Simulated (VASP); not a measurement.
# A VASP study of La2O3 (PBE + D3(BJ)): structure first, properties next, part 2 of 5

What structure and properties does PBE + D3(BJ) give La2O3, and how near are they to the measured ones? The start is a computed cell from the Materials Project.

VASP 6.6.1; PBE with D3(BJ); plane waves and PAW (La, O).

So far, gap on the k-mesh (eV): step 2 (full relaxation (PBE + D3(BJ))) 3.90. The relaxed cell has a = 3.919, c = 6.099 Å (conventional setting).

### 3. Density, ELF and potential (PBE + D3(BJ))

A single point on the relaxed cell gives a clean self-consistent state, with density, ELF and potential written out.

Contents of INCAR:

```
SYSTEM = La2O3
PREC = Accurate
ENCUT = 520
EDIFF = 1E-06
NELM = 100
ISMEAR = 0
SIGMA = 0.05
LREAL = .FALSE.
ALGO = Normal
GGA = PE
IVDW = 12
NBANDS = 26
LASPH = .TRUE.
LORBIT = 11
LWAVE = .FALSE.
LCHARG = .TRUE.
ISIF = 2
LELF = .TRUE.
LVHAR = .TRUE.
```

Contents of POSCAR:

```
La2O3
1.0
    3.9189284671      0.0000000000      0.0000000000
   -1.9594642336      3.3938916082      0.0000000000
    0.0000000000      0.0000000000      6.0994559889
La O
2 3
Direct
    0.6666666700      0.3333333300      0.7541538505
    0.3333333300      0.6666666700      0.2458461495
    0.6666666700      0.3333333300      0.3540896944
    0.3333333300      0.6666666700      0.6459103056
    0.0000000000      0.0000000000      0.0000000000
```

Contents of KPOINTS:

```
Automatic mesh
0
Gamma
8 8 5
0 0 0
```

PAW data sets: La and O (PBE family, release 64).

Started as:

```console
> mpirun -np 4 vasp_std
```

The log of the run:

```text
[banner, memory and clock lines left out]
running    4 mpi-ranks, on    1 nodes
 distrk:  each k-point on    4 cores,    1 groups
 distr:  one band on    1 cores,    4 groups

 POSCAR found type information on POSCAR LaO
 POSCAR found :  2 types and       5 ions
 LDA part: xc-table for (Slater+PW92), standard interpolation
|                                                                             |
|           W    W    AA    RRRRR   N    N  II  N    N   GGGG   !!!           |
|           W    W   A  A   R    R  NN   N  II  NN   N  G    G  !!!           |
|           W    W  A    A  R    R  N N  N  II  N N  N  G       !!!           |
|           W WW W  AAAAAA  RRRRR   N  N N  II  N  N N  G  GGG   !            |
|           WW  WW  A    A  R   R   N   NN  II  N   NN  G    G                |
|           W    W  A    A  R    R  N    N  II  N    N   GGGG   !!!           |
|                                                                             |
|     The number of bands has been changed from the values supplied in        |
|     The orbitals not found in the WAVECAR file will be initialized with     |
|     random numbers, which is usually adequate. For correlated               |
|     calculations, however, you should redo the groundstate calculation.     |
|     I found NBANDS = 26. Now, NBANDS = 28.                                  |
|                                                                             |

 POSCAR, INCAR and KPOINTS ok, starting setup
 FFT: planning ... GRIDC
 FFT: planning ... GRID_SOFT
 FFT: planning ... GRID
 WAVECAR not read
 entering main loop
       N       E                     dE             d eps       ncg     rms          rms(c)
DAV:   1     0.471872093484E+03    0.47187E+03   -0.15565E+04  2352   0.221E+03
DAV:   2     0.849004503775E+02   -0.38697E+03   -0.36713E+03  2960   0.354E+02
DAV:   3    -0.325660802767E+02   -0.11747E+03   -0.11295E+03  3624   0.198E+02
DAV:   4    -0.465015217324E+02   -0.13935E+02   -0.13897E+02  3796   0.728E+01
DAV:   5    -0.474663565713E+02   -0.96483E+00   -0.96402E+00  3920   0.206E+01    0.149E+01
DAV:   6    -0.418202373037E+02    0.56461E+01   -0.49111E+01  3616   0.380E+01    0.755E+00
DAV:   7    -0.418082359693E+02    0.12001E-01   -0.52345E+00  4336   0.205E+01    0.353E+00
DAV:   8    -0.418107996331E+02   -0.25637E-02   -0.61070E-01  3992   0.605E+00    0.124E+00
DAV:   9    -0.418043642249E+02    0.64354E-02   -0.10409E-01  3976   0.230E+00    0.343E-01
DAV:  10    -0.418068869047E+02   -0.25227E-02   -0.27162E-02  4008   0.107E+00    0.164E-01
DAV:  11    -0.418080451336E+02   -0.11582E-02   -0.74214E-03  4072   0.600E-01    0.120E-01
DAV:  12    -0.418081347458E+02   -0.89612E-04   -0.22313E-03  3640   0.288E-01    0.495E-02
DAV:  13    -0.418081840952E+02   -0.49349E-04   -0.94283E-04  4000   0.195E-01    0.236E-02
DAV:  14    -0.418081861828E+02   -0.20876E-05   -0.13656E-04  3792   0.873E-02    0.887E-03
DAV:  15    -0.418081858782E+02    0.30464E-06   -0.23191E-05  3600   0.361E-02    0.214E-03
DAV:  16    -0.418081861436E+02   -0.26540E-06   -0.49028E-06  3176   0.155E-02
   1 F= -.43112232E+02 E0= -.43112232E+02  d E =-.587464E-21
```

Elapsed: 32 s, on 4 MPI ranks of AMD EPYC 7R43, shared host; peak memory 0.59 GiB; 2.1 min of CPU time.

OUTCAR, selected parts (step 3):

```text
  LATTYP: Found a hexagonal cell.
 ALAT       =     3.9189284671
 C/A-ratio  =     1.5564091154

The static configuration has the point symmetry D_3d.

 Found     40 irreducible k-points:

   k-points           NKPTS =     40   k-points in BZ     NKDIM =     40   number of bands    NBANDS=     28

   ENCUT  =  520.0 eV  38.22 Ry    6.18 a.u.   7.29  7.29 11.34*2*pi/ulx,y,z

   NELECT =      40.0000    total number of electrons

 E-fermi :   6.3535

 k-point     1 :       0.0000    0.0000    0.0000
  band No.  band energies     occupation
    ...
     16       3.9630      2.00000
     17       4.3832      2.00000
     18       5.6663      2.00000
     19       5.6663      2.00000
     20       5.9366      2.00000
     21      10.4040      0.00000
     22      10.6731      0.00000
     23      10.6731      0.00000
     24      11.2760      0.00000
     25      11.4727      0.00000
    ...

 k-point     2 :       0.1250   -0.0000    0.0000
  band No.  band energies     occupation
    ...
     16       4.0252      2.00000
     17       4.7825      2.00000
     18       5.4471      2.00000
     19       5.6555      2.00000
     20       5.8788      2.00000
     21      10.5058      0.00000
     22      10.6887      0.00000
     23      10.7859      0.00000
     24      11.3058      0.00000
     25      11.4191      0.00000
    ...

 Edisp (eV)   -1.30405

  Total       0.00781     0.00781    -0.01395    -0.00000    -0.00000     0.00000
  in kB       0.15423     0.15423    -0.27547    -0.00000    -0.00000     0.00000
  external pressure =        0.01 kB  Pullay stress =        0.00 kB

  energy-cutoff  :      520.00
  volume of cell :       81.13
      direct lattice vectors                 reciprocal lattice vectors
     3.918928467  0.000000000  0.000000000     0.255171792  0.147323503  0.000000000
    -1.959464234  3.393891608  0.000000000     0.000000000  0.294647006  0.000000000
     0.000000000  0.000000000  6.099455989     0.000000000  0.000000000  0.163949048

 POSITION                                       TOTAL-FORCE (eV/Angst)
 -----------------------------------------------------------------------------------
      1.95946      1.13130      4.59993         0.000000     -0.000000      0.007279
     -0.00000      2.26259      1.49953        -0.000000      0.000000     -0.007279
      1.95946      1.13130      2.15975         0.000000     -0.000000     -0.007487
     -0.00000      2.26259      3.93970        -0.000000      0.000000      0.007487
      0.00000      0.00000      0.00000         0.000000      0.000000      0.000000
 -----------------------------------------------------------------------------------
    total drift:                                0.000000      0.000000      0.000000

  FREE ENERGIE OF THE ION-ELECTRON SYSTEM (eV)
  ---------------------------------------------------
  free  energy   TOTEN  =       -43.1122322570 eV

  energy  without entropy=      -43.1122322570  energy(sigma->0) =      -43.11223226

 total charge
# of ion       s       p       d       f       tot
--------------------------------------------------
    1        2.020   5.698   0.652   0.247   8.617
    2        2.020   5.698   0.652   0.247   8.617
    3        1.571   3.468   0.000   0.000   5.038
    4        1.571   3.468   0.000   0.000   5.038
    5        1.557   3.384   0.000   0.000   4.941
--------------------------------------------------
tot          8.737  21.717   1.303   0.495  32.252

[... 2 parts as in an earlier step ...]

[... 7 further parts left out ...]
```

This step gave:

* SCF cycles: 16
* bands: 28
* Fermi energy: 6.354 eV
* pressure: 0.001100 GPa
* least direct gap on the k-mesh: 4.070 eV

Valence electrons inside each PAW sphere by angular momentum. Sphere charges, by row:

| atom | s (e) | p (e) | d (e) | f (e) | tot (e) |
| --- | --- | --- | --- | --- | --- |
| La1 | 2.02 | 5.698 | 0.652 | 0.247 | 8.617 |
| La2 | 2.02 | 5.698 | 0.652 | 0.247 | 8.617 |
| O3 | 1.571 | 3.468 | 0 | 0 | 5.038 |
| O4 | 1.571 | 3.468 | 0 | 0 | 5.038 |
| O5 | 1.557 | 3.384 | 0 | 0 | 4.941 |

Valence density in the ac plane at fractional y = 0.333, with atoms of La and O within 0.2 Å of it. It is the smooth field of the valence electrons, not physical close to the nuclei.

Ten steps, logarithmic in the rise over the least value, from '0' (0.0 e/Å³) to '9' (7.2 e/Å³), each cell a mean:
```
12221112233211
11111124555432
11111246666653
21111356666664
21112456524664
22122456645664
22222356666654
22222235666542
11111123444321
01110012333211
00000123455421
10000135787642
11111246899753
22222247999853
23333346888743
33443234566532
23333222343322
22332111111111
12222100000000
12221100000000
12221100000001
```
Columns run along a (3.9 Å), rows up along c (6.1 Å). Atoms in or near the plane, at fractional coordinates: La at (0.67, 0.75), O at (0.67, 0.35).

Electrostatic potential energy in the ac plane at fractional y = 0.333, with atoms of La and O within 0.2 Å of it. With pseudopotentials it is smooth inside the atoms' cores, unlike the true potential.

Values in eV, 21 rows by 14 columns, each cell a mean:
```
  3   4   4   4   4   2   0  -3  -5  -7  -6  -4  -1   1
  2   4   4   4   3   0  -3 -10 -16 -21 -19 -12  -6  -1
  1   3   4   4   2  -3 -11 -30 -50 -62 -57 -38 -16  -6
 -1   2   4   3   0  -6 -20 -55 -80 -88 -86 -66 -31 -11
 -2   2   3   3   0  -9 -28 -72 -91 -91 -91 -82 -42 -15
 -2   2   3   3   0  -8 -26 -68 -89 -91 -91 -79 -40 -14
  0   3   4   3   1  -5 -16 -46 -71 -84 -78 -56 -25  -9
  1   3   4   4   2  -2  -8 -21 -36 -45 -41 -26 -11  -4
  3   4   4   4   3   1  -1  -6 -10 -13 -12  -8  -3   0
  4   4   4   4   4   3   2   0  -1  -2  -2   0   1   3
  4   3   3   3   4   4   4   2   0  -2  -1   2   3   4
  3   2   1   2   2   3   3  -1 -16 -29 -23  -5   3   4
  1  -1  -1  -1   0   2   2 -12 -41 -49 -47 -23   1   3
 -1  -4  -5  -5  -2   0   1 -16 -46 -48 -49 -28  -1   1
 -3  -6  -8  -8  -5  -1   1  -6 -30 -44 -38 -14   1   0
 -4  -8 -10  -9  -6  -2   1   2  -2  -8  -5   1   2   0
 -3  -6  -8  -7  -5  -1   1   3   4   3   3   3   2   0
 -1  -3  -4  -4  -2   0   2   3   4   4   4   4   3   1
  1   0   0   0   1   2   2   3   3   4   4   3   3   2
  3   3   2   2   3   3   3   2   2   2   2   2   3   3
  3   4   4   4   4   3   2   1   0   0   0   1   2   3
```
Columns run along a (3.9 Å; values clipped at the 3rd and 97th percentile), rows up along c (6.1 Å). Atoms in or near the plane, at fractional coordinates: La at (0.67, 0.75), O at (0.67, 0.35).

ELF in the ac plane at fractional y = 0.333, with atoms of La and O within 0.2 Å of it. It is the smooth field of the valence electrons, not physical close to the nuclei.

Ten even steps from '_' (0.03) to '@' (0.86), each cell a mean:
```
::--====::____::==++++--..__
..::--::..__::##%%@@@@##==..
__________::**@@@@@@@@@@%%--
..________--%%@@@@##%%@@@@**
..________==@@@@##--++@@@@##
....::::..==%%@@%%++**@@@@**
..::==--..::##@@@@@@@@@@%%==
..--++==::..==%%@@@@@@%%++::
..--++==..__..--==++++--..__
__..::::..____..::::::..____
____________::++**####**--..
__________::++%%@@@@@@@@##--
____....__::**@@%%**##@@%%==
..::==--..::**@@%%++**@@%%--
..==**++--..==%%@@%%%%@@**::
::++##**--..::##%%@@@@%%==..
::==++++--....==**####++..__
..::::::..____..::----..____
__......____________________
..::::::....________________
::--==----..______________..
```
Columns run along a (3.9 Å), rows up along c (6.1 Å). Atoms in or near the plane, at fractional coordinates: La at (0.67, 0.75), O at (0.67, 0.35).

In this run the pressure is 0.00 GPa, small enough to go on; single stress components reach 0.03 GPa.

(Part 2 of 5 ends here.)

[Lines on the potential files, build, host, timing and source positions are cut from VASP's logs without a mark.]

[Logs are printed without paths, hosts, clocks, repeated set-up lines and the standing remarks that a program may print on its own settings, such as how far it seeks lower states.]

[Hosts, paths, dates, database ids (printed as entryN), source tags and the programs' standing remarks are cut or masked in the printed files.]

[A measured line is paired with the nearest computed mode of its activity, which favours agreement.]

[In band tables of VASP the shares of atoms and orbitals are scaled to a sum of 1 inside the atoms' spheres.]
